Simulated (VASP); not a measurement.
# AlCl2 (a cell with a defect) in VASP: single point with PBE

Aim: the single point of AlCl2 (a cell with a defect) with PBE.

Program: VASP 6.6.1. These are calculated values, not measurements. Logs are shortened: lines on timing, memory, paths and dates and some standing lists are left out, and cuts for length are marked.

### Step 1. The structure

The cell holds a defect, 3 atoms: a = 3.444 Å, b = 3.422 Å, c = 8.392 Å, α = 90.26°, β = 85.45°, γ = 120.86°.

The cell was built by a generator and needn't be a form met in nature.

### Step 2. Single point, PBE

INCAR reads:

```
PREC = Accurate
ENCUT = 520
EDIFF = 1E-6
ISMEAR = -1
SIGMA = 0.1
LREAL = F
LASPH = T
NELM = 100
ALGO = Normal
ISIF = 2
LWAVE = F
LCHARG = F
GGA = PE
NBANDS = 16
```

KPOINTS reads:

```
Automatic mesh
0
Gamma
  6 6 2
  0.5 0 0.5
```

POSCAR reads:

```
AlCl2
1.0
    3.4412610000     -0.0209250000      0.1365890000
   -1.7387520000      2.9476750000     -0.0069200000
    0.3344960000      0.1735520000      8.3831180000
Cl Al
2 1
Direct
    0.0598000000      0.0157530000      0.9895310000
    0.3727220000      0.6627360000      0.3263640000
    0.0520540000      0.0431270000      0.4968610000
```

Potentials or basis: VASP PAW PBE potentials, release 64 (Cl, Al).

Run with:

```console
$ cat potpaw_PBE.64/Cl/POTCAR potpaw_PBE.64/Al/POTCAR > POTCAR
$ mpirun -np 1 vasp_std > vasp.out
```

OUTCAR:

```text
PREC = Accurate
   ENCUT = 520
   EDIFF = 1E-6
   ISMEAR = -1
   LREAL = F
   LASPH = T
   NELM = 100
   ISIF = 2
   GGA = PE

 ion  position               nearest neighbor table
   1  0.060  0.016  0.990-
   2  0.373  0.663  0.326-   3 2.27   3 2.48   3 2.57
   3  0.052  0.043  0.497-   2 2.27   2 2.48   2 2.57

  LATTYP: Found a triclinic cell.
 ALAT       =     3.4440342160
 B/A-ratio  =     0.9936874915
 C/A-ratio  =     2.4365563961
 COS(alpha) =     0.0044585210
 COS(beta)  =     0.0793227230
 COS(gamma) =     0.5129704704

  Lattice vectors:

 A1 = (  -3.4412610000,   0.0209250000,  -0.1365890000)
 A2 = (  -1.7387520000,   2.9476750000,  -0.0069200000)
 A3 = (  -0.3344960000,  -0.1735520000,  -8.3831180000)

Analysis of symmetry for initial positions (statically):
=====================================================================
 Subroutine PRICEL returns:
 Original cell was already a primitive cell.

 Routine SETGRP: Setting up the symmetry group for a
 triclinic supercell.

 Subroutine GETGRP returns: Found  1 space group operations
 (whereof  1 operations were pure point group operations)
 out of a pool of  2 trial point group operations.

The static configuration has the point symmetry C_1 .

Analysis of symmetry for dynamics (positions and initial velocities):
=====================================================================
 Subroutine PRICEL returns:
 Original cell was already a primitive cell.

 Routine SETGRP: Setting up the symmetry group for a
 triclinic supercell.

 Subroutine GETGRP returns: Found  1 space group operations
 (whereof  1 operations were pure point group operations)
 out of a pool of  2 trial point group operations.

The dynamic configuration has the point symmetry C_1 .

 Subroutine INISYM returns: Found  1 space group operations
 (whereof  1 operations are pure point group operations),
 and found     1 'primitive' translations

----------------------------------------------------------------------------------------

                                     Primitive cell

  volume of cell :      84.5593

  direct lattice vectors                    reciprocal lattice vectors
     3.441261000 -0.020925000  0.136589000     0.292243612  0.172350677 -0.015228955
    -1.738752000  2.947675000 -0.006920000     0.002354822  0.340622695 -0.007145722
     0.334496000  0.173552000  8.383118000    -0.004759681 -0.002526995  0.119529590

  length of vectors
     3.444034216  3.422293721  8.391583597     0.339621857  0.340705778  0.119651006

  position of ions in fractional coordinates (direct lattice)
     0.059800000  0.015753000  0.989531000
     0.372722000  0.662736000  0.326364000
     0.052054000  0.043127000  0.496861000

  ion indices of the primitive-cell ions
   primitive index   ion index
                 1           1
                 2           2
                 3           3

----------------------------------------------------------------------------------------

 KPOINTS: Automatic mesh

Automatic generation of k-mesh.
 Grid dimensions read from file:
 generate k-points for:    6    6    2

 Generating k-lattice:

  Cartesian coordinates                     Fractional coordinates (reciprocal lattice)
     0.048707269  0.028725113 -0.002538159     0.166666667  0.000000000  0.000000000
     0.000392470  0.056770449 -0.001190954     0.000000000  0.166666667  0.000000000
    -0.002379840 -0.001263498  0.059764795     0.000000000  0.000000000  0.500000000

  Length of vectors
     0.056603643  0.056784296  0.059825503

  Shift w.r.t. Gamma in fractional coordinates (k-lattice)
     0.500000000  0.000000000  0.500000000

 Subroutine IBZKPT returns following result:
 ===========================================

 Found     36 irreducible k-points:

 Following reciprocal coordinates:
            Coordinates               Weight
  0.083333 -0.000000  0.250000      2.000000
  0.250000  0.000000  0.250000      2.000000
  0.416667  0.000000  0.250000      2.000000
 -0.416667  0.000000  0.250000      2.000000
 -0.250000  0.000000  0.250000      2.000000
 -0.083333 -0.000000  0.250000      2.000000
[... 16 lines left out ...]
 -0.250000  0.500000  0.250000      2.000000
 -0.083333  0.500000  0.250000      2.000000
 [... further k-points ...]
   k-points           NKPTS =     36   k-points in BZ     NKDIM =     36   number of bands    NBANDS=     16
   number of dos      NEDOS =    301   number of ions     NIONS =      3
   total plane-waves  NPLWV =  50176
   dimension x,y,z NGX =    28 NGY =   28 NGZ =   64
   dimension x,y,z NGXF=    56 NGYF=   56 NGZF=  128
   ions per type =               2   1
   NGX,Y,Z   is equivalent  to a cutoff of  13.52, 13.60, 12.68 a.u.
   NGXF,Y,Z  is equivalent  to a cutoff of  27.03, 27.20, 25.36 a.u.
 SYSTEM =  unknown system
   PREC   = accura    normal or accurate (medium, high low for compatibility)
   ISTART =      0    job   : 0-new  1-cont  2-samecut
   ICHARG =      2    charge: 1-file 2-atom 10-const
   ISPIN  =      1    spin polarized calculation?
   LNONCOLLINEAR =      F non collinear calculations
   LSORBIT =      F    spin-orbit coupling
   LASPH  =      T    aspherical Exc in radial PAW
   ENCUT  =  520.0 eV  38.22 Ry    6.18 a.u.   6.40  6.36 15.60*2*pi/ulx,y,z
   NELM   =    100;   NELMIN=  2; NELMDL= -5     # of ELM steps
   EDIFF  = 0.1E-05   stopping-criterion for ELM
   LREAL  =      F    real-space projection
   EDIFFG = 0.1E-04   stopping-criterion for IOM
   NSW    =      0    number of steps for IOM
   IBRION =     -1    ionic relax: 0-MD 1-quasi-New 2-CG
   NFREE  =      0    steps in history (QN), initial steepest desc. (CG)
   ISIF   =      2    stress and relaxation
   ISYM   =      2    0-nonsym 1-usesym 2-fastsym
   POTIM  = 0.5000    time-step for ionic-motion
   TEBEG  =    0.0;   TEEND  =   0.0 temperature during run
   PSTRESS=    0.0 pullay stress
   NELECT =      17.0000    total number of electrons
   NUPDOWN=      -1.0000    fix difference up-down
   EMIN   =  10.00;   EMAX   =-10.00  energy-range for DOS
   EFERMI =   0.00;   METHOD = LEGACY
   ISMEAR =    -1;   SIGMA  =   0.10  broadening in eV -4-tet -1-fermi 0-gaus
   EFERMI_NEDOS =   21; number of points for ismear=-14 and -15
   IALGO  =     38    algorithm
   IMIX   =      4    mixing-type and parameters
     AMIX     =   0.40;   BMIX     =  1.00
     AMIX_MAG =   1.60;   BMIX_MAG =  1.00
  volume/ion in A,a.u.               =      28.19       190.21
  Fermi-wavevector in a.u.,A,eV,Ry     =   0.959041  1.812326 12.514102  0.919761
  Thomas-Fermi vector in A             =   2.088202
   LORBIT       =      0    0 simple, 1 ext, 2 COOP (PROOUT), +10 PAW based schemes
   GGA     = PE    functional components
   LHFCALC =     F    Hartree Fock is set to
   AEXX    =    0.0000 exact exchange contribution
   IVDW    =     0    specifies the selected vdW correction
   LEPSILON=     F    determine dielectric tensor
   LRPA    =     F    only Hartree local field effects (RPA)
 non-spin polarized calculation
  energy-cutoff  :      520.00
  volume of cell :       84.56
 maximum number of plane-waves:      2289
 NGX is ok and might be reduce to    28
   NGX = 13   NGY = 13   NGZ = 31

 number of electron      17.0000000 magnetization

 Free energy of the ion-electron system (eV)
  ---------------------------------------------------
  ext. energy  EPLUGINS =         0.00000000
  ---------------------------------------------------
  free energy    TOTEN  =        -7.32434714 eV

  energy without entropy =       -7.22592804  energy(sigma->0) =       -7.27513759

 E-fermi :   1.1219     XC(G=0):  -7.8892

 val. band max:        1.0679763265   @ k =   0.2500  -0.3333   0.2500
 cond. band min:       1.1924203566   @ k =  -0.0833  -0.1667   0.2500
 fundamental gap:      0.1244440301
 Fermi energy:         1.1218636271

 k-point     1 :       0.0833   -0.0000    0.2500
  band No.  band energies     occupation
      1     -16.3411      2.00000
      2     -12.1617      2.00000
      3      -5.7076      2.00000
      4      -3.0574      2.00000
      5      -2.8446      2.00000
      6      -0.9340      2.00000
[... 8 lines left out ...]
     15      10.2895      0.00000
     16      10.6718      0.00000

 k-point     2 :       0.2500    0.0000    0.2500
  band No.  band energies     occupation
      1     -16.0261      2.00000
      2     -11.9259      2.00000
      3      -5.4834      2.00000
      4      -4.3323      2.00000
      5      -3.3081      2.00000
      6      -0.3751      2.00000
[... 8 lines left out ...]
     15      10.3796      0.00000
     16      11.2722      0.00000

 k-point     3 :       0.4167    0.0000    0.2500
  band No.  band energies     occupation
      1     -15.6670      2.00000
      2     -11.6691      2.00000
      3      -6.1794      2.00000
      4      -4.3179      2.00000
      5      -3.5999      2.00000
      6      -0.9750      2.00000
[... 8 lines left out ...]
     15      10.6913      0.00000
     16      11.6649      0.00000

 k-point     4 :      -0.4167    0.0000    0.2500
  band No.  band energies     occupation
      1     -15.6670      2.00000
      2     -11.6692      2.00000
      3      -6.1804      2.00000
      4      -4.3150      2.00000
      5      -3.5996      2.00000
      6      -0.9442      2.00000
[... 8 lines left out ...]
     15      10.6626      0.00000
     16      11.4969      0.00000
[... 324 lines left out ...]
 k-point    22 :      -0.4167    0.5000    0.2500
  band No.  band energies     occupation
      1     -15.6173      2.00000
      2     -11.6496      2.00000
      3      -6.4475      2.00000
      4      -4.2535      2.00000
      5      -3.6092      2.00000
      6      -1.0042      2.00000
[... 8 lines left out ...]
     15      10.6505      0.00000
     16      11.6008      0.00000

 k-point    23 :      -0.2500    0.5000    0.2500
  band No.  band energies     occupation
      1     -15.5912      2.00000
      2     -11.6343      2.00000
      3      -6.2110      2.00000
      4      -4.3811      2.00000
      5      -4.0901      2.00000
      6      -0.6366      2.00000
[... 8 lines left out ...]
     15      10.3325      0.00000
     16      11.1669      0.00000

 k-point    24 :      -0.0833    0.5000    0.2500
  band No.  band energies     occupation
      1     -15.5551      2.00000
      2     -11.6156      2.00000
      3      -6.6260      2.00000
      4      -4.1501      2.00000
      5      -3.6571      2.00000
      6      -1.0077      2.00000
[... 8 lines left out ...]
     15      10.6546      0.00000
     16      11.6348      0.00000

 [... further k-points ...]
[... 5 lines left out ...]
  --------------------------------------------------------------------------------------
  -------------------------------------------------------------------------------------
  Total       -0.6086351     -0.0492846      1.5162045     -0.0613529     -0.6488582     -0.2026528
  in kB      -11.5320441     -0.9338143     28.7281139     -1.1624771    -12.2941680     -3.8397414
  external PRESSURE =       5.4207518 kB  Pullay stress =       0.0000000 kB

 VOLUME and BASIS-vectors are now :
 -----------------------------------------------------------------------------
  energy-cutoff  :      520.00
  volume of cell :       84.56
      direct lattice vectors                 reciprocal lattice vectors
     3.441261000 -0.020925000  0.136589000     0.292243612  0.172350677 -0.015228955
    -1.738752000  2.947675000 -0.006920000     0.002354822  0.340622695 -0.007145722
     0.334496000  0.173552000  8.383118000    -0.004759681 -0.002526995  0.119529590

 POSITION                                       TOTAL-FORCE (eV/Angst)
 -----------------------------------------------------------------------------------
      0.50939      0.21692      8.30341         0.023711      0.008348     -0.134899
      0.23947      2.00237      2.78227         0.045682      0.435629     -1.310999
      0.27034      0.21227      4.17206        -0.069392     -0.443976      1.445898
 -----------------------------------------------------------------------------------
    total drift:                                0.000161     -0.000103      0.000080

  FREE ENERGIE OF THE ION-ELECTRON SYSTEM (eV)
  ---------------------------------------------------
  free  energy   TOTEN  =        -7.3243471364 eV

  energy  without entropy=       -7.2259280399  energy(sigma->0) =       -7.27513759
```

Run time: 30 s. Hardware: 1 thread of Intel Xeon 6975P-C (Granite Rapids), shared host; peak memory 0.21 GiB.

What came out:

- Free energy: -7.3243 eV
- Pressure: 0.5 GPa
- Largest force: 1.514 eV/Å
- Band gap on the k mesh: none (metal or under the smearing width)

Forces in eV/Å, atoms in the order of the input:
```
Cl   0.024  0.008 -0.135
Cl   0.046  0.436 -1.311
Al  -0.069 -0.444  1.446
```

Levels at points of the mesh, in eV from the Fermi level:
```
           k point  band 7  band 8  band 9  band 10  band 11  band 12
(0.08, 0.00, 0.25)   -0.90    0.16    0.34     3.06     5.39     6.45
```

Caveat: the k mesh is coarse (spacing up to 0.38 Å⁻¹), so the values aren't converged; an odd number of electrons without spin polarisation forces a metal; a magnetic or distorted state may lie lower.
